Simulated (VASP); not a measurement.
Here is the system:

```yaml
crystal:
  lattice:
    - [0.00000, 2.24481, 2.24481]
    - [2.24481, 0.00000, 2.24481]
    - [2.24481, 2.24481, 0.00000]
  atoms:
    - { symbol: Nb, position: [0.00000, 0.00000, 0.00000] }
    - { symbol: N, position: [0.50000, 0.50000, 0.50000] }
```

Level of theory: optB86b-vdW, VASP's PBE PAW potentials (set 64) (plane waves; VASP). Settings: 520 eV cut-off, 14×14×14 Γ-centred mesh, first-order Methfessel-Paxton smearing of 0.10 eV, potentials Nb_sv N.

### Question
Give the stress tensor in GPa (positive for a compressed cell).

### Answer

```
-16.32    0.00    0.00
  0.00  -16.32    0.00
  0.00    0.00  -16.32
```
The pressure is its mean diagonal, -16.32 GPa.

The compound is NbN in the rock salt structure, the cubic δ form, which competes with hexagonal ones. This cell is one point of a volume scan, at 1.06 of the reference volume. VASP warned that the highest band is occupied, so more bands are needed.
